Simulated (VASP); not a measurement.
# Li2Pt: structure and properties in VASP, part 4 of 5

Aim: relax Li2Pt, then compute properties on the relaxed cell. The start is a cell from a database of measured crystal structures.

VASP 6.6.1; LDA; plane waves and PAW (Li_sv, Pt).

So far. Step 5 (Band structure (LDA)): There is no gap at this level. Step 6 (Total and projected DOS (LDA)): The finer mesh and the other smearing move the Fermi level by +0.12 eV from the 6×6×8 run, one measure of the sampling error in the zero of the bands above. Of the states within 0.3 eV of the Fermi level, the largest shares in the PAW spheres are Pt d 29 % and Pt p 23 %. The rest lies in smaller channels or between the spheres.

### Step 7. Vibrations at Γ (LDA) (continued)

OUTCAR, selected parts (step 7):

```text
   k-points           NKPTS =    128   k-points in BZ     NKDIM =    128   number of bands    NBANDS=     14

   NELECT =      16.0000    total number of electrons

  Total        0.2656372      0.2656372     -0.5262948      0.0000000     -0.0000000     -0.0000000
  in kB       11.3336124     11.3336124    -22.4547689      0.0000000     -0.0000000     -0.0000000
  external PRESSURE =       0.0708187 kB  Pullay stress =       0.0000000 kB

 POSITION                                       TOTAL-FORCE (eV/Angst)
 -----------------------------------------------------------------------------------
     -0.00000      2.33580      1.32457        -0.000000      0.000000      0.000000
      2.02287      1.16790      1.32457         0.000000     -0.000000      0.000000
      0.00000      0.00000      0.00000         0.000000      0.000000      0.000000
 -----------------------------------------------------------------------------------
    total drift:                                0.000000      0.000000     -0.000000

 Eigenvectors and eigenvalues of the dynamical matrix
 ----------------------------------------------------

   1 f  =   15.690936 THz    98.589058 2PiTHz  523.393282 cm-1    64.892467 meV
             X         Y         Z           dx          dy          dz
     -0.000000  2.335805  1.324574     0.707107    0.000000    0.000000
      2.022866  1.167902  1.324574    -0.707107   -0.000000   -0.000000
      0.000000  0.000000  0.000000    -0.000000   -0.000000    0.000000

   2 f  =   15.690936 THz    98.589058 2PiTHz  523.393282 cm-1    64.892467 meV
             X         Y         Z           dx          dy          dz
     -0.000000  2.335805  1.324574    -0.000000   -0.707107   -0.000000
      2.022866  1.167902  1.324574    -0.000000    0.707107    0.000000
      0.000000  0.000000  0.000000     0.000000    0.000000    0.000000

   3 f  =    8.456092 THz    53.131194 2PiTHz  282.064873 cm-1    34.971571 meV
             X         Y         Z           dx          dy          dz
     -0.000000  2.335805  1.324574     0.682955    0.000001    0.000000
      2.022866  1.167902  1.324574     0.682955    0.000001   -0.000000
      0.000000  0.000000  0.000000    -0.259125   -0.000000   -0.000000

   4 f  =    8.456092 THz    53.131194 2PiTHz  282.064873 cm-1    34.971571 meV
             X         Y         Z           dx          dy          dz
     -0.000000  2.335805  1.324574     0.000001   -0.682955   -0.000000
      2.022866  1.167902  1.324574     0.000001   -0.682955   -0.000000
      0.000000  0.000000  0.000000    -0.000000    0.259125    0.000000

   5 f  =    6.489144 THz    40.772492 2PiTHz  216.454535 cm-1    26.836930 meV
             X         Y         Z           dx          dy          dz
     -0.000000  2.335805  1.324574     0.000000    0.000000   -0.683078
      2.022866  1.167902  1.324574     0.000000    0.000000   -0.683078
      0.000000  0.000000  0.000000     0.000000    0.000000    0.258477

   6 f/i=    0.001627 THz     0.010220 2PiTHz    0.054258 cm-1     0.006727 meV
             X         Y         Z           dx          dy          dz
     -0.000000  2.335805  1.324574     0.013611   -0.182722    0.000000
      2.022866  1.167902  1.324574     0.013611   -0.182722    0.000000
      0.000000  0.000000  0.000000     0.071745   -0.963176    0.000000

   7 f/i=    0.001627 THz     0.010220 2PiTHz    0.054258 cm-1     0.006727 meV
             X         Y         Z           dx          dy          dz
     -0.000000  2.335805  1.324574    -0.182722   -0.013611    0.000000
      2.022866  1.167902  1.324574    -0.182722   -0.013611    0.000000
      0.000000  0.000000  0.000000    -0.963176   -0.071745    0.000000

   8 f/i=    0.003104 THz     0.019505 2PiTHz    0.103549 cm-1     0.012838 meV
             X         Y         Z           dx          dy          dz
     -0.000000  2.335805  1.324574     0.000000    0.000000    0.182771
      2.022866  1.167902  1.324574     0.000000    0.000000    0.182771
      0.000000  0.000000  0.000000     0.000000    0.000000    0.966018

   9 f/i=    2.329800 THz    14.638563 2PiTHz   77.713750 cm-1     9.635273 meV
             X         Y         Z           dx          dy          dz
     -0.000000  2.335805  1.324574    -0.000000   -0.000000    0.707107
      2.022866  1.167902  1.324574    -0.000000    0.000000   -0.707107
      0.000000  0.000000  0.000000    -0.000000    0.000000    0.000000

 ELASTIC MODULI CONTR FROM IONIC RELAXATION (kBar)
 Direction    XX          YY          ZZ          XY          YZ          ZX
 --------------------------------------------------------------------------------
 XX         -32.5640     32.5640      0.0000      0.0000      0.0000      0.0000
 YY          32.5640    -32.5640     -0.0000     -0.0000     -0.0000      0.0000
 ZZ           0.0000     -0.0000     -0.0000     -0.0000     -0.0000      0.0000
 XY           0.0000     -0.0000     -0.0000    -32.5640      0.0000      0.0000
 YZ           0.0000     -0.0000     -0.0000      0.0000      0.0000      0.0000
 ZX           0.0000      0.0000      0.0000      0.0000      0.0000      0.0000
 --------------------------------------------------------------------------------

[... 6 parts as in an earlier step ...]

[... 4 further parts left out ...]
```

Energies printed during the response cycles are not total energies of the cell.

Numbers from this step:

```yaml
bands: 14
irreducible_k_points: 128
pressure_of_the_cell: 0.007082 GPa
largest_force_of_the_cell: 0 eV/Å
fermi_energy: 5.736 eV
```

The modes at Γ (shares of kinetic energy by element, %) (negative means imaginary):

```tsv
mode	frequency (cm⁻¹)	symmetry	Li %	Pt %
1	-77.7	Bg	100	0
2	-0.1	acoustic	7	93
3	-0.1	acoustic	7	93
4	-0.1	acoustic	7	93
5	216.5	A2u	93	7
6	282.1	E1u	93	7
7	282.1	E1u	93	7
8	523.4	E2g	100	0
9	523.4	E2g	100	0
```

Displacements in mode 1 (-77.7 cm⁻¹), the largest set to 1:
```
Li1  0.00  0.00  1.00
Li2  0.00  0.00 -1.00
Pt3  0.00  0.00  0.00
```

Displacements in mode 6 (282.1 cm⁻¹), the largest set to 1:
```
Li1  0.00 -1.00  0.00
Li2  0.00 -1.00  0.00
Pt3  0.00  0.07  0.00
```

The three acoustic modes lie within 0.1 cm⁻¹ of zero, but one optical mode is imaginary, so the cell is a saddle point and not a minimum. By the characters of their eigenvectors the optical modes sort into (cm⁻¹) Raman active: E2g 523; infrared active: A2u 216, E1u 282; silent: Bg 78i. B labels carry no number here, since it depends on the setting of the axes. With a centre of inversion no mode is active in both.

### Step 8. Volume scan with LDA, volume scale 0.94

An equation of state needs energies on both sides of the minimum, all on one mesh and cutoff.

File INCAR:

```
SYSTEM = Li2Pt
PREC = Accurate
ENCUT = 650
EDIFF = 1E-06
NELM = 100
ISMEAR = 1
SIGMA = 0.2
LREAL = .FALSE.
ALGO = Normal
GGA = CA
NBANDS = 14
LASPH = .TRUE.
LORBIT = 11
LWAVE = .FALSE.
LCHARG = .FALSE.
KPAR = 2
ISIF = 2
```

File POSCAR:

```
Li2Pt
1.0
    3.9631433723      0.0000000000      0.0000000000
   -1.9815716861      3.4321828391      0.0000000000
    0.0000000000      0.0000000000      2.5950678311
Li Pt
2 1
Direct
    0.3333333333      0.6666666667      0.5000000000
    0.6666666667      0.3333333333      0.5000000000
    0.0000000000      0.0000000000      0.0000000000
```

File KPOINTS:

```
Automatic mesh
0
Gamma
6 6 8
0 0 0
```

Potentials, in the order of the species: Li_sv and Pt (LDA family, release 64).

On the command line:

```sh
> mpirun -np 2 vasp_std
```

The log of the run:

```text
[... set-up lines as in an earlier step ...]
 entering main loop
       N       E                     dE             d eps       ncg     rms          rms(c)
DAV:   1     0.896259381676E+02    0.89626E+02   -0.85651E+03   988   0.140E+03
DAV:   2    -0.579117274211E+01   -0.95417E+02   -0.87418E+02  1154   0.293E+02
DAV:   3    -0.139187879485E+02   -0.81276E+01   -0.79367E+01  1856   0.568E+01
DAV:   4    -0.140282166088E+02   -0.10943E+00   -0.10894E+00  1112   0.939E+00
DAV:   5    -0.140299064716E+02   -0.16899E-02   -0.16897E-02  1356   0.880E-01    0.880E+00
DAV:   6    -0.133809703825E+02    0.64894E+00   -0.31040E+00  1046   0.154E+01    0.254E+00
DAV:   7    -0.131993296331E+02    0.18164E+00   -0.30706E-01  1022   0.535E+00    0.124E+00
DAV:   8    -0.131770133878E+02    0.22316E-01   -0.30601E-02  1314   0.121E+00    0.478E-01
DAV:   9    -0.131741462636E+02    0.28671E-02   -0.10787E-02  1240   0.904E-01    0.113E-01
DAV:  10    -0.131741786029E+02   -0.32339E-04   -0.18551E-04  1274   0.118E-01    0.195E-02
DAV:  11    -0.131741767866E+02    0.18163E-05   -0.17148E-05  1278   0.385E-02    0.293E-03
DAV:  12    -0.131741766416E+02    0.14502E-06   -0.37059E-07   760   0.645E-03
   1 F= -.13174177E+02 E0= -.13172498E+02  d E =-.503474E-02
```

Wall time 5.4 s (2 MPI ranks of Intel Xeon 6975P-C (Granite Rapids), shared host); peak memory 0.31 GiB.

From OUTCAR (step 8):

```text
   ENCUT  =  650.0 eV  47.77 Ry    6.91 a.u.   8.24  8.24  5.39*2*pi/ulx,y,z

   NELECT =      16.0000    total number of electrons

 E-fermi :   6.2157

 k-point     1 :       0.0000    0.0000    0.0000
  band No.  band energies     occupation
    ...
      4       1.4680      2.00000
      5       2.5405      2.00000
      6       2.5405      2.00000
      7       5.6545      2.00053
      8       5.6545      2.00053
      9      10.6711      0.00000
     10      10.6711      0.00000
     11      13.5353      0.00000
     12      13.5353      0.00000
     13      16.3728      0.00000
    ...

  Total        1.0472460      1.0472460      2.0485363      0.0000000      0.0000000     -0.0000000
  in kB       47.5335657     47.5335657     92.9812390      0.0000000      0.0000000     -0.0000000
  external PRESSURE =      62.6827901 kB  Pullay stress =       0.0000000 kB

 POSITION                                       TOTAL-FORCE (eV/Angst)
 -----------------------------------------------------------------------------------
     -0.00000      2.28812      1.29753        -0.000000     -0.000000     -0.000000
      1.98157      1.14406      1.29753         0.000000      0.000000      0.000000
      0.00000      0.00000      0.00000        -0.000000      0.000000      0.000000
 -----------------------------------------------------------------------------------
    total drift:                                0.000000      0.000000     -0.000000

  FREE ENERGIE OF THE ION-ELECTRON SYSTEM (eV)
  ---------------------------------------------------
  free  energy   TOTEN  =       -13.1741766416 eV

  energy  without entropy=      -13.1691418969  energy(sigma->0) =      -13.17249839

[... 3 parts as in an earlier step ...]

[... 13 further parts left out ...]
```

The scan keeps the cell's shape and the fractional positions fixed.

This step gave:

```yaml
electronic_steps: 12
irreducible_k_points: 35
free_energy_toten: -13.17 eV
energy_at_zero_smearing: -13.17 eV
fermi_energy: 6.216 eV
pressure: 6.268 GPa
```

The pressure here is 6.27 GPa.

### Step 9. Volume scan with LDA, volume scale 0.96

INCAR is that of step 8.

File POSCAR:

```
Li2Pt
1.0
    3.9910537522      0.0000000000      0.0000000000
   -1.9955268761      3.4563539372      0.0000000000
    0.0000000000      0.0000000000      2.6133435588
Li Pt
2 1
Direct
    0.3333333333      0.6666666667      0.5000000000
    0.6666666667      0.3333333333      0.5000000000
    0.0000000000      0.0000000000      0.0000000000
```

KPOINTS is that of step 8.

On the command line:

```sh
> mpirun -np 2 vasp_std
```

The log of the run:

```text
[... set-up lines as in an earlier step ...]
 entering main loop
       N       E                     dE             d eps       ncg     rms          rms(c)
DAV:   1     0.863611133101E+02    0.86361E+02   -0.83683E+03   988   0.137E+03
DAV:   2    -0.597412789517E+01   -0.92335E+02   -0.84704E+02  1160   0.283E+02
DAV:   3    -0.139024425087E+02   -0.79283E+01   -0.77544E+01  1842   0.568E+01
DAV:   4    -0.140319087280E+02   -0.12947E+00   -0.12931E+00  1132   0.965E+00
DAV:   5    -0.140339744731E+02   -0.20657E-02   -0.20656E-02  1396   0.943E-01    0.851E+00
DAV:   6    -0.134082673728E+02    0.62571E+00   -0.30618E+00  1040   0.153E+01    0.250E+00
DAV:   7    -0.132240555285E+02    0.18421E+00   -0.31261E-01  1034   0.536E+00    0.116E+00
DAV:   8    -0.132021891848E+02    0.21866E-01   -0.29802E-02  1326   0.120E+00    0.470E-01
DAV:   9    -0.131992874734E+02    0.29017E-02   -0.11045E-02  1252   0.902E-01    0.111E-01
DAV:  10    -0.131993210676E+02   -0.33594E-04   -0.19101E-04  1264   0.120E-01    0.203E-02
DAV:  11    -0.131993186504E+02    0.24172E-05   -0.18022E-05  1304   0.398E-02    0.287E-03
DAV:  12    -0.131993185216E+02    0.12879E-06   -0.40119E-07   750   0.674E-03
   1 F= -.13199319E+02 E0= -.13197588E+02  d E =-.519056E-02
```

The job ended after 5.4 s (2 MPI ranks; peak memory 0.32 GiB; 9.6 s of CPU time).

Parts of OUTCAR (step 9):

```text
   ENCUT  =  650.0 eV  47.77 Ry    6.91 a.u.   8.30  8.30  5.43*2*pi/ulx,y,z

   NELECT =      16.0000    total number of electrons

 E-fermi :   5.9991

 k-point     1 :       0.0000    0.0000    0.0000
  band No.  band energies     occupation
    ...
      4       1.3684      2.00000
      5       2.4203      2.00000
      6       2.4203      2.00000
      7       5.4325      2.00046
      8       5.4325      2.00046
      9      10.4127      0.00000
     10      10.4127      0.00000
     11      13.2116      0.00000
     12      13.2116      0.00000
     13      16.0365      0.00000
    ...

  Total        0.6772173      0.6772173      1.3054343      0.0000000     -0.0000000     -0.0000000
  in kB       30.0979108     30.0979108     58.0180763      0.0000000     -0.0000000     -0.0000000
  external PRESSURE =      39.4046326 kB  Pullay stress =       0.0000000 kB

 POSITION                                       TOTAL-FORCE (eV/Angst)
 -----------------------------------------------------------------------------------
     -0.00000      2.30424      1.30667         0.000000     -0.000000      0.000000
      1.99553      1.15212      1.30667        -0.000000      0.000000     -0.000000
      0.00000      0.00000      0.00000         0.000000      0.000000     -0.000000
 -----------------------------------------------------------------------------------
    total drift:                                0.000000      0.000000     -0.000000

  FREE ENERGIE OF THE ION-ELECTRON SYSTEM (eV)
  ---------------------------------------------------
  free  energy   TOTEN  =       -13.1993185216 eV

  energy  without entropy=      -13.1941279626  energy(sigma->0) =      -13.19758834

[... 4 parts as in an earlier step ...]

[... 12 further parts left out ...]
```

This step gave:

| Quantity | Value |
| --- | --- |
| free energy (TOTEN) | -13.20 eV |
| energy at zero smearing | -13.20 eV |
| Fermi energy | 5.999 eV |
| pressure | 3.940 GPa |

The pressure falls from 6.27 to 3.94 GPa.

The run ends at a pressure of 3.94 GPa.

### Step 10. Volume scan with LDA, volume scale 0.98

INCAR is that of step 9.

File POSCAR:

```
Li2Pt
1.0
    4.0185791306      0.0000000000      0.0000000000
   -2.0092895653      3.4801916142      0.0000000000
    0.0000000000      0.0000000000      2.6313671873
Li Pt
2 1
Direct
    0.3333333333      0.6666666667      0.5000000000
    0.6666666667      0.3333333333      0.5000000000
    0.0000000000      0.0000000000      0.0000000000
```

KPOINTS is that of step 9.

On the command line:

```sh
> mpirun -np 2 vasp_std
```

The log of the run:

```text
[... set-up lines as in an earlier step ...]
 entering main loop
       N       E                     dE             d eps       ncg     rms          rms(c)
DAV:   1     0.841564592534E+02    0.84156E+02   -0.84608E+03  1004   0.139E+03
DAV:   2    -0.633811675782E+01   -0.90495E+02   -0.82820E+02  1118   0.279E+02
DAV:   3    -0.139192567964E+02   -0.75811E+01   -0.74174E+01  1888   0.550E+01
DAV:   4    -0.140257594883E+02   -0.10650E+00   -0.10643E+00  1088   0.921E+00
[...]
DAV:  10    -0.132141308890E+02   -0.35006E-04   -0.19690E-04  1238   0.123E-01    0.218E-02
DAV:  11    -0.132141275182E+02    0.33708E-05   -0.20253E-05  1320   0.426E-02    0.289E-03
DAV:  12    -0.132141274061E+02    0.11206E-06   -0.43816E-07   744   0.700E-03
   1 F= -.13214127E+02 E0= -.13212362E+02  d E =-.529545E-02
```

Elapsed: 5.6 s, on 2 MPI ranks; peak memory 0.32 GiB; 9.7 s of CPU time.

OUTCAR, selected parts (step 10):

```text
  Total        0.3299339      0.3299339      0.6197472      0.0000000     -0.0000000      0.0000000
  in kB       14.3641632     14.3641632     26.9816215      0.0000000     -0.0000000      0.0000000
  external PRESSURE =      18.5699826 kB  Pullay stress =       0.0000000 kB

 POSITION                                       TOTAL-FORCE (eV/Angst)
 -----------------------------------------------------------------------------------
     -0.00000      2.32013      1.31568        -0.000000     -0.000000      0.000000
      2.00929      1.16006      1.31568         0.000000      0.000000     -0.000000
      0.00000      0.00000      0.00000        -0.000000      0.000000      0.000000
 -----------------------------------------------------------------------------------
    total drift:                                0.000000      0.000000     -0.000000

  FREE ENERGIE OF THE ION-ELECTRON SYSTEM (eV)
  ---------------------------------------------------
  free  energy   TOTEN  =       -13.2141274061 eV

  energy  without entropy=      -13.2088319534  energy(sigma->0) =      -13.21236226

[... 1 part as in an earlier step ...]

[... 2 further parts left out ...]
[key lines of the parts left out:]
E-fermi :   5.7917
```

The pressure falls from 3.94 to 1.86 GPa.

The run ends at a pressure of 1.86 GPa.

### Step 11. Volume scan with LDA, volume scale 1

INCAR is that of step 10.

File POSCAR:

```
Li2Pt
1.0
    4.0457325160      0.0000000000      0.0000000000
   -2.0228662580      3.5037071357      0.0000000000
    0.0000000000      0.0000000000      2.6491472347
Li Pt
2 1
Direct
    0.3333333333      0.6666666667      0.5000000000
    0.6666666667      0.3333333333      0.5000000000
    0.0000000000      0.0000000000      0.0000000000
```

KPOINTS is that of step 10.

On the command line:

```sh
> mpirun -np 2 vasp_std
```

The log of the run:

```text
[... set-up lines as in an earlier step ...]
 entering main loop
       N       E                     dE             d eps       ncg     rms          rms(c)
[... 12 cycles as in an earlier step ...]
   1 F= -.13219573E+02 E0= -.13217792E+02  d E =-.534305E-02
```

Elapsed: 5.6 s, on 2 MPI ranks; peak memory 0.32 GiB; 9.8 s of CPU time.

Parts of OUTCAR (step 11):

```text
[... 6 parts as in an earlier step ...]

[... 1 further part left out ...]
[key lines of the parts left out:]
E-fermi :   5.5930
```

The pressure falls from 1.86 to 0.00 GPa.

The run ends at a pressure of 0.00 GPa.

### Step 12. Volume scan with LDA, volume scale 1.02

INCAR is that of step 11.

File POSCAR:

```
Li2Pt
1.0
    4.0725262274      0.0000000000      0.0000000000
   -2.0362631137      3.5269111704      0.0000000000
    0.0000000000      0.0000000000      2.6666917674
Li Pt
2 1
Direct
    0.3333333333      0.6666666667      0.5000000000
    0.6666666667      0.3333333333      0.5000000000
    0.0000000000      0.0000000000      0.0000000000
```

KPOINTS is that of step 11.

On the command line:

```sh
> mpirun -np 2 vasp_std
```

The log of the run:

```text
[... set-up lines as in an earlier step ...]
 entering main loop
       N       E                     dE             d eps       ncg     rms          rms(c)
DAV:   1     0.845613303791E+02    0.84561E+02   -0.83507E+03   980   0.137E+03
DAV:   2    -0.605016330436E+01   -0.90611E+02   -0.82685E+02  1148   0.282E+02
DAV:   3    -0.138651044620E+02   -0.78149E+01   -0.76600E+01  1874   0.553E+01
DAV:   4    -0.139841272732E+02   -0.11902E+00   -0.11894E+00  1112   0.957E+00
[...]
DAV:  10    -0.132167870631E+02   -0.36207E-04   -0.20608E-04  1282   0.126E-01    0.226E-02
DAV:  11    -0.132167820837E+02    0.49794E-05   -0.23780E-05  1274   0.467E-02    0.301E-03
DAV:  12    -0.132167820005E+02    0.83191E-07   -0.48680E-07   756   0.717E-03
   1 F= -.13216782E+02 E0= -.13215001E+02  d E =-.534255E-02
```

Run time: 5.4 s. Hardware: 2 MPI ranks; peak memory 0.32 GiB.

From OUTCAR (step 12):

```text
  Total       -0.3010346     -0.3010346     -0.5962189      0.0000000      0.0000000      0.0000000
  in kB      -12.5920316    -12.5920316    -24.9393465      0.0000000      0.0000000      0.0000000
  external PRESSURE =     -16.7078033 kB  Pullay stress =       0.0000000 kB

 POSITION                                       TOTAL-FORCE (eV/Angst)
 -----------------------------------------------------------------------------------
     -0.00000      2.35127      1.33335        -0.000000      0.000000      0.000000
      2.03626      1.17564      1.33335         0.000000      0.000000      0.000000
      0.00000      0.00000      0.00000        -0.000000      0.000000      0.000000
 -----------------------------------------------------------------------------------
    total drift:                                0.000000      0.000000     -0.000000

  FREE ENERGIE OF THE ION-ELECTRON SYSTEM (eV)
  ---------------------------------------------------
  free  energy   TOTEN  =       -13.2167820005 eV

  energy  without entropy=      -13.2114394482  energy(sigma->0) =      -13.21500115

[... 1 part as in an earlier step ...]

[... 2 further parts left out ...]
[key lines of the parts left out:]
E-fermi :   5.4026
```

The pressure falls from 0.00 to -1.67 GPa.

The run ends at a pressure of -1.67 GPa.

[end of part 4 of 5]

[Lines on the potential files, build, host, timing and source positions are cut from VASP's logs without a mark.]

[Logs are printed without paths, hosts, clocks, repeated set-up lines and the standing remarks that a program may print on its own settings, such as how far it seeks lower states.]

[Hosts, paths, dates, database ids (printed as entryN), source tags and the programs' standing remarks are cut or masked in the printed files.]

[A measured line is paired with the nearest computed mode of its activity, which favours agreement.]

[In band tables of VASP the shares of atoms and orbitals are scaled to a sum of 1 inside the atoms' spheres.]
